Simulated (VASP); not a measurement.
OSZICAR of a VASP run on WSe2:

OSZICAR:
```
       N       E                     dE             d eps       ncg     rms          rms(c)
DAV:   1     0.362865853834E+03    0.36287E+03   -0.15792E+04   320   0.942E+02
DAV:   2    -0.180926977836E+02   -0.38096E+03   -0.37491E+03   480   0.217E+02
DAV:   3    -0.666340686169E+02   -0.48541E+02   -0.48378E+02   392   0.896E+01
DAV:   4    -0.679810410099E+02   -0.13470E+01   -0.13442E+01   440   0.174E+01
DAV:   5    -0.680259975190E+02   -0.44957E-01   -0.44927E-01   480   0.267E+00    0.397E+01
DAV:   6    -0.656493337291E+02    0.23767E+01   -0.15527E+01   480   0.148E+01    0.162E+01
DAV:   7    -0.652457399693E+02    0.40359E+00   -0.75062E+00   456   0.113E+01    0.918E+00
DAV:   8    -0.649670662321E+02    0.27867E+00   -0.11727E+00   464   0.497E+00    0.106E+00
DAV:   9    -0.649637332417E+02    0.33330E-02   -0.14212E-01   480   0.158E+00    0.381E-01
DAV:  10    -0.649594058136E+02    0.43274E-02   -0.20079E-02   440   0.598E-01    0.302E-01
DAV:  11    -0.649588975105E+02    0.50830E-03   -0.27279E-03   456   0.244E-01    0.959E-02
DAV:  12    -0.649581677006E+02    0.72981E-03   -0.33596E-03   424   0.218E-01    0.373E-02
DAV:  13    -0.649584029804E+02   -0.23528E-03   -0.40209E-04   416   0.825E-02    0.418E-02
DAV:  14    -0.649586546837E+02   -0.25170E-03   -0.79083E-05   400   0.361E-02    0.151E-02
DAV:  15    -0.649587244166E+02   -0.69733E-04   -0.17567E-05   312   0.128E-02    0.116E-02
DAV:  16    -0.649588397953E+02   -0.11538E-03   -0.40167E-05   328   0.206E-02    0.113E-02
DAV:  17    -0.649589137433E+02   -0.73948E-04   -0.66046E-06   280   0.101E-02    0.127E-02
DAV:  18    -0.649589904963E+02   -0.76753E-04   -0.34928E-06   280   0.568E-03    0.255E-03
DAV:  19    -0.649590420715E+02   -0.51575E-04   -0.35995E-06   288   0.584E-03    0.225E-03
DAV:  20    -0.649590685132E+02   -0.26442E-04   -0.30985E-06   280   0.486E-03    0.158E-03
DAV:  21    -0.649590705211E+02   -0.20079E-05   -0.44285E-07   272   0.303E-03
   1 F= -.68020298E+02 E0= -.68020298E+02  d E =-.680203E+02
       N       E                     dE             d eps       ncg     rms          rms(c)
DAV:   1    -0.649714488857E+02   -0.12380E-01   -0.61994E-01   328   0.335E+00    0.402E-01
DAV:   2    -0.649743493118E+02   -0.29004E-02   -0.37671E-02   400   0.902E-01    0.466E-01
DAV:   3    -0.649743289897E+02    0.20322E-04   -0.67490E-04   472   0.126E-01    0.395E-01
DAV:   4    -0.649742497390E+02    0.79251E-04   -0.51257E-04   464   0.100E-01    0.127E-01
DAV:   5    -0.649742404586E+02    0.92803E-05   -0.11513E-04   448   0.473E-02    0.335E-02
DAV:   6    -0.649742402170E+02    0.24165E-06   -0.22596E-05   320   0.221E-02
   2 F= -.68028241E+02 E0= -.68028241E+02  d E =-.794365E-02
       N       E                     dE             d eps       ncg     rms          rms(c)
DAV:   1    -0.649757652110E+02   -0.15248E-02   -0.27104E-02   320   0.700E-01    0.765E-02
DAV:   2    -0.649759024628E+02   -0.13725E-03   -0.17331E-03   400   0.190E-01    0.867E-02
DAV:   3    -0.649758981843E+02    0.42785E-05   -0.30059E-05   328   0.288E-02    0.751E-02
DAV:   4    -0.649758908106E+02    0.73736E-05   -0.15942E-05   256   0.193E-02
   3 F= -.68028415E+02 E0= -.68028415E+02  d E =-.811724E-02
```

Problem. Which electronic solver shows in the log?

Solution. It is blocked Davidson (ALGO = Normal, or the opening steps of other solvers). The INCAR had ALGO = Normal.

Problem. Can the final energy be trusted as converged?

Solution. The run converged. It stopped with EDIFF = 1E-5, NELM = 100, NSW = 70 and EDIFFG = -0.03 after 3 ionic steps (PBE GGA with D3 dispersion (Becke-Johnson damping), plane waves, VASP's PBE PAW potentials (set 64)).

The cell is a thin slab with vacuum, built from WSe2 (2H layered).
